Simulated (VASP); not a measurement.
# KGe3 (P1) in VASP: a series of runs

Runs on KGe3. Level: PBE. Tasks: single point.

Program: VASP 6.6.1. These are calculated values, not measurements. Logs are shortened: lines on timing, memory, paths and dates and some standing lists are left out, and cuts for length are marked.

### 1 Starting point

The typed cell holds 4 atoms: a = 4.368 Å, b = 4.368 Å, c = 4.368 Å, α = 90.00°, β = 90.00°, γ = 90.00°.

The cell was built by a generator and needn't be a form met in nature.

### 2 Single point, PBE

File INCAR:

```
SYSTEM = KGe3
  PREC = Accurate
  ENCUT = 520
  EDIFF = 1E-6
  ISMEAR = -1
  SIGMA = 0.1
  LREAL = .FALSE.
  LASPH = .TRUE.
  NELM = 100
  ALGO = Fast
  ISIF = 2
  LWAVE = .FALSE.
  LCHARG = .FALSE.
  GGA = PE
  NBANDS = 34
```

File KPOINTS:

```
regular mesh
0
G
  3 3 3
  0 0 0
```

File POSCAR:

```
KGe3
1.0
    4.3684240000      0.0000000000      0.0000000000
    0.0000000000      4.3684240000      0.0000000000
    0.0000000000      0.0000000000      4.3684240000
Ge K
3 1
Direct
   -0.0038048047      0.5338717121      0.5035825277
    0.5009113126     -0.0208681666      0.4928786675
    0.5116794981      0.4971186405      0.0102746437
   -0.0163212179     -0.0188031198     -0.0125129795
```

Potentials or basis: VASP PAW PBE potentials, release 64 (Ge_d, K_sv).

Command:

```sh
> cat potpaw_PBE.64/Ge_d/POTCAR potpaw_PBE.64/K_sv/POTCAR > POTCAR
> mpirun -np 1 vasp_std > vasp.out
```

OUTCAR:

```text
SYSTEM = KGe3
   PREC = Accurate
   ENCUT = 520
   EDIFF = 1E-6
   ISMEAR = -1
   LREAL = .FALSE.
   LASPH = .TRUE.
   NELM = 100
   ISIF = 2
   GGA = PE

 ion  position               nearest neighbor table
   1  0.996  0.534  0.504-   4 2.88   2 2.91   4 2.98   4 3.21   4 3.30
   2  0.501  0.979  0.493-   1 2.91   4 3.02   4 3.05   4 3.13   4 3.16
   3  0.512  0.497  0.010-   4 2.96   4 3.06   4 3.13   4 3.23
   4  0.984  0.981  0.987-   1 2.88   3 2.96   1 2.98   2 3.02   2 3.05   3 3.06   2 3.13   3 3.13
                             2 3.16   1 3.21   3 3.23   1 3.30

  LATTYP: Found a simple cubic cell.
 ALAT       =     4.3684240000

  Lattice vectors:

 A1 = (   4.3684240000,   0.0000000000,   0.0000000000)
 A2 = (   0.0000000000,   4.3684240000,   0.0000000000)
 A3 = (   0.0000000000,   0.0000000000,   4.3684240000)

Analysis of symmetry for initial positions (statically):
=====================================================================
 Subroutine PRICEL returns:
 Original cell was already a primitive cell.

 Routine SETGRP: Setting up the symmetry group for a
 simple cubic supercell.

 Subroutine GETGRP returns: Found  1 space group operations
 (whereof  1 operations were pure point group operations)
 out of a pool of 48 trial point group operations.

The static configuration has the point symmetry C_1 .

Analysis of symmetry for dynamics (positions and initial velocities):
=====================================================================
 Subroutine PRICEL returns:
 Original cell was already a primitive cell.

 Routine SETGRP: Setting up the symmetry group for a
 simple cubic supercell.

 Subroutine GETGRP returns: Found  1 space group operations
 (whereof  1 operations were pure point group operations)
 out of a pool of 48 trial point group operations.

The dynamic configuration has the point symmetry C_1 .

 Subroutine INISYM returns: Found  1 space group operations
 (whereof  1 operations are pure point group operations),
 and found     1 'primitive' translations

----------------------------------------------------------------------------------------

                                     Primitive cell

  volume of cell :      83.3632
[... 77 lines left out ...]
   LNONCOLLINEAR =      F non collinear calculations
   LSORBIT =      F    spin-orbit coupling
   LASPH  =      T    aspherical Exc in radial PAW
   ENCUT  =  520.0 eV  38.22 Ry    6.18 a.u.   8.12  8.12  8.12*2*pi/ulx,y,z
   NELM   =    100;   NELMIN=  2; NELMDL= -5     # of ELM steps
   EDIFF  = 0.1E-05   stopping-criterion for ELM
   LREAL  =      F    real-space projection
   EDIFFG = 0.1E-04   stopping-criterion for IOM
   NSW    =      0    number of steps for IOM
   IBRION =     -1    ionic relax: 0-MD 1-quasi-New 2-CG
   NFREE  =      0    steps in history (QN), initial steepest desc. (CG)
   ISIF   =      2    stress and relaxation
   ISYM   =      2    0-nonsym 1-usesym 2-fastsym
   POTIM  = 0.5000    time-step for ionic-motion
   TEBEG  =    0.0;   TEEND  =   0.0 temperature during run
   PSTRESS=    0.0 pullay stress
   NELECT =      51.0000    total number of electrons
   NUPDOWN=      -1.0000    fix difference up-down
   EMIN   =  10.00;   EMAX   =-10.00  energy-range for DOS
   EFERMI =   0.00;   METHOD = LEGACY
   ISMEAR =    -1;   SIGMA  =   0.10  broadening in eV -4-tet -1-fermi 0-gaus
   EFERMI_NEDOS =   21; number of points for ismear=-14 and -15
   IALGO  =     68    algorithm
   IMIX   =      4    mixing-type and parameters
     AMIX     =   0.40;   BMIX     =  1.00
     AMIX_MAG =   1.60;   BMIX_MAG =  1.00
  volume/ion in A,a.u.               =      20.84       140.64
  Fermi-wavevector in a.u.,A,eV,Ry     =   1.389761  2.626267 26.278775  1.931436
  Thomas-Fermi vector in A             =   2.513761
   LORBIT       =      0    0 simple, 1 ext, 2 COOP (PROOUT), +10 PAW based schemes
   GGA     = PE    functional components
   LHFCALC =     F    Hartree Fock is set to
   AEXX    =    0.0000 exact exchange contribution
   IVDW    =     0    specifies the selected vdW correction
   LEPSILON=     F    determine dielectric tensor
   LRPA    =     F    only Hartree local field effects (RPA)
 non-spin polarized calculation
 RMM-DIIS sequential band-by-band and
  energy-cutoff  :      520.00
  volume of cell :       83.36
 maximum number of plane-waves:      2254
   NGX = 17   NGY = 17   NGZ = 17

 number of electron      51.0000004 magnetization

 Free energy of the ion-electron system (eV)
  ---------------------------------------------------
  ext. energy  EPLUGINS =         0.00000000
  ---------------------------------------------------
  free energy    TOTEN  =       -13.33487992 eV

  energy without entropy =      -13.27732268  energy(sigma->0) =      -13.30610130

 E-fermi :   4.9526     XC(G=0): -10.5392

 val. band max:        4.9162782335   @ k =   0.0000   0.3333   0.0000
 cond. band min:       5.1345402006   @ k =   0.3333   0.3333   0.0000
 fundamental gap:      0.2182619671
 Fermi energy:         4.9526004489

 k-point     1 :       0.0000    0.0000    0.0000
  band No.  band energies     occupation
      1     -25.0060      2.00000
      2     -19.7086      2.00000
      3     -19.7037      2.00000
      4     -19.6996      2.00000
      5     -19.6918      2.00000
      6     -19.6844      2.00000
[... 507 lines left out ...]
     33      12.0973      0.00000
     34      12.7426      0.00000

------------------------ aborting loop because EDIFF is reached ----------------------------------------

  FORCE on cell =-STRESS in cart. coord.  units (eV):
  Direction    XX          YY          ZZ          XY          YZ          ZX
  --------------------------------------------------------------------------------------
  -------------------------------------------------------------------------------------
  Total        2.1758894      2.7485784      2.6970351      0.0528664      0.2833288     -0.0112862
  in kB       41.8189428     52.8255904     51.8349675      1.0160528      5.4453639     -0.2169118
  external PRESSURE =      48.8265003 kB  Pullay stress =       0.0000000 kB

 VOLUME and BASIS-vectors are now :
 -----------------------------------------------------------------------------
  energy-cutoff  :      520.00
  volume of cell :       83.36
      direct lattice vectors                 reciprocal lattice vectors
     4.368424000  0.000000000  0.000000000     0.228915508  0.000000000  0.000000000
     0.000000000  4.368424000  0.000000000     0.000000000  0.228915508  0.000000000
     0.000000000  0.000000000  4.368424000     0.000000000  0.000000000  0.228915508

 POSITION                                       TOTAL-FORCE (eV/Angst)
 -----------------------------------------------------------------------------------
      4.35180      2.33218      2.19986        -0.085253     -0.544239     -0.307145
      2.18819      4.27726      2.15310        -0.224829     -0.330146     -0.169372
      2.23523      2.17163      0.04488        -0.316729     -0.118590      0.159805
      4.29713      4.28628      4.31376         0.626811      0.992975      0.316712
 -----------------------------------------------------------------------------------
    total drift:                                0.000472     -0.001181     -0.000048

  FREE ENERGIE OF THE ION-ELECTRON SYSTEM (eV)
  ---------------------------------------------------
  free  energy   TOTEN  =       -13.3348799230 eV

  energy  without entropy=      -13.2773226804  energy(sigma->0) =      -13.30610130
```

It took 2.9 min on 1 thread of Intel Xeon Platinum 8259CL at 2.50GHz (Skylake/Cascade Lake), shared host; peak memory 0.19 GiB.

What came out:

```yaml
Free_energy: -13.3349 eV
Pressure: 4.9 GPa
Largest_force: 1.216 eV/Å
Band_gap_on_the_k_mesh: none (metal or under the smearing width)
```

Forces in eV/Å, atoms in the order of the input:
```
Ge  -0.085 -0.544 -0.307
Ge  -0.225 -0.330 -0.169
Ge  -0.317 -0.119  0.160
K    0.627  0.993  0.317
```

Caveat: the k mesh is coarse (spacing up to 0.48 Å⁻¹), so the values aren't converged; forces of over 1 eV/Å show positions far from the minimum, so gaps and moduli don't describe the material at rest.

### 3 Single point, PBE

File INCAR:

```
PREC = Accurate
ENCUT = 520
EDIFF = 1E-6
ISMEAR = -1
SIGMA = 0.1
LREAL = F
LASPH = T
NELM = 60
ALGO = Normal
ISIF = 2
LWAVE = F
LCHARG = F
GGA = PE
NBANDS = 34
```

File KPOINTS:

```
Automatic mesh
0
Gamma
  3 3 3
```

File POSCAR:

```
KGe3
1.0
    4.3684240000      0.0000000000      0.0000000000
    0.0000000000      4.3684240000      0.0000000000
    0.0000000000      0.0000000000      4.3684240000
Ge K
3 1
Direct
   -0.0081622114      0.5639518966      0.5050679604
    0.5003472648     -0.0437599464      0.4846466369
    0.5213019615      0.4935077273      0.0216467083
   -0.0250541156     -0.0254487660     -0.0211050942
```

Potentials or basis: VASP PAW PBE potentials, release 64 (Ge_d, K_sv).

Command:

```sh
> cat potpaw_PBE.64/Ge_d/POTCAR potpaw_PBE.64/K_sv/POTCAR > POTCAR
> mpirun -np 1 vasp_std > vasp.out
```

OUTCAR:

```text
PREC = Accurate
   ENCUT = 520
   EDIFF = 1E-6
   ISMEAR = -1
   LREAL = F
   LASPH = T
   NELM = 60
   ISIF = 2
   GGA = PE

 ion  position               nearest neighbor table
   1  0.992  0.564  0.505-   4 2.74   2 2.75   2 2.81   4 2.92   4 3.30
   2  0.500  0.956  0.485-   1 2.75   1 2.81   3 2.86   4 2.99   4 3.03   4 3.15   4 3.19
   3  0.521  0.494  0.022-   2 2.86   4 2.89   4 3.02   4 3.19   4 3.30
   4  0.975  0.975  0.979-   1 2.74   3 2.89   1 2.92   2 2.99   3 3.02   2 3.03   2 3.15   3 3.19
                             2 3.19   3 3.30   1 3.30

  LATTYP: Found a simple cubic cell.
 ALAT       =     4.3684240000

  Lattice vectors:

 A1 = (   4.3684240000,   0.0000000000,   0.0000000000)
 A2 = (   0.0000000000,   4.3684240000,   0.0000000000)
 A3 = (   0.0000000000,   0.0000000000,   4.3684240000)

Analysis of symmetry for initial positions (statically):
=====================================================================
 Subroutine PRICEL returns:
 Original cell was already a primitive cell.

[... 159 lines left out ...]

  energy without entropy =      -13.11144497  energy(sigma->0) =      -13.14110815

 E-fermi :   4.9275     XC(G=0): -10.5104

 val. band max:        4.9017046131   @ k =   0.0000   0.3333   0.0000
 cond. band min:       5.0605676380   @ k =   0.3333   0.3333   0.0000
 fundamental gap:      0.1588630249
 Fermi energy:         4.9275481027

 k-point     1 :       0.0000    0.0000    0.0000
  band No.  band energies     occupation
      1     -25.0883      2.00000
      2     -19.7310      2.00000
      3     -19.7152      2.00000
      4     -19.7119      2.00000
      5     -19.7106      2.00000
      6     -19.6941      2.00000
[... 507 lines left out ...]
     33      11.9377      0.00000
     34      12.2835      0.00000

------------------------ aborting loop because EDIFF is reached ----------------------------------------

  FORCE on cell =-STRESS in cart. coord.  units (eV):
  Direction    XX          YY          ZZ          XY          YZ          ZX
  --------------------------------------------------------------------------------------
  -------------------------------------------------------------------------------------
  Total        2.4408922      3.8976633      3.8323675      0.0351638      0.8506451     -0.0465305
  in kB       46.9120944     74.9101305     73.6551935      0.6758219     16.3487540     -0.8942808
  external PRESSURE =      65.1591395 kB  Pullay stress =       0.0000000 kB

 VOLUME and BASIS-vectors are now :
 -----------------------------------------------------------------------------
  energy-cutoff  :      520.00
  volume of cell :       83.36
      direct lattice vectors                 reciprocal lattice vectors
     4.368424000  0.000000000  0.000000000     0.228915508  0.000000000  0.000000000
     0.000000000  4.368424000  0.000000000     0.000000000  0.228915508  0.000000000
     0.000000000  0.000000000  4.368424000     0.000000000  0.000000000  0.228915508

 POSITION                                       TOTAL-FORCE (eV/Angst)
 -----------------------------------------------------------------------------------
      4.33277      2.46358      2.20635        -0.089374     -1.271323     -0.611351
      2.18573      4.17726      2.11714        -0.378039     -0.252820     -0.256114
      2.27727      2.15585      0.09456        -0.509296     -0.141870      0.320099
      4.25898      4.25725      4.27623         0.976709      1.666013      0.547366
 -----------------------------------------------------------------------------------
    total drift:                               -0.000333     -0.000388     -0.000451

  FREE ENERGIE OF THE ION-ELECTRON SYSTEM (eV)
  ---------------------------------------------------
  free  energy   TOTEN  =       -13.1707713270 eV

  energy  without entropy=      -13.1114449750  energy(sigma->0) =      -13.14110815
```

stdout:

```text
POSCAR found type information on POSCAR GeK
 POSCAR found :  2 types and       4 ions
 scaLAPACK will be used
 LDA part: xc-table for (Slater+PW92), standard interpolation
 POSCAR, INCAR and KPOINTS ok, starting setup
 FFT: planning ... GRIDC
 FFT: planning ... GRID_SOFT
 FFT: planning ... GRID
 WAVECAR not read
 entering main loop
```

Wall time 30 s (1 thread of Intel Xeon Platinum 8259CL at 2.50GHz (Skylake/Cascade Lake), shared host); peak memory 0.18 GiB.

Results:

* Free energy: -13.1708 eV
* Pressure: 6.5 GPa
* Largest force: 2.007 eV/Å
* Band gap on the k mesh: none (metal or under the smearing width)

Forces in eV/Å, atoms in the order of the input:
```
Ge  -0.089 -1.271 -0.611
Ge  -0.378 -0.253 -0.256
Ge  -0.509 -0.142  0.320
K    0.977  1.666  0.547
```

Levels at points of the mesh, in eV from the Fermi level:
```
           k point  band 21  band 22  band 23  band 24  band 25  band 26  band 27  band 28  band 29  band 30
(0.00, 0.00, 0.00)    -5.96    -5.56    -2.59    -2.44    -2.11     2.00     2.26     2.41     3.21     4.85
```

Caveat: the k mesh is coarse (spacing up to 0.48 Å⁻¹), so the values aren't converged; forces of over 1 eV/Å show positions far from the minimum, so gaps and moduli don't describe the material at rest.
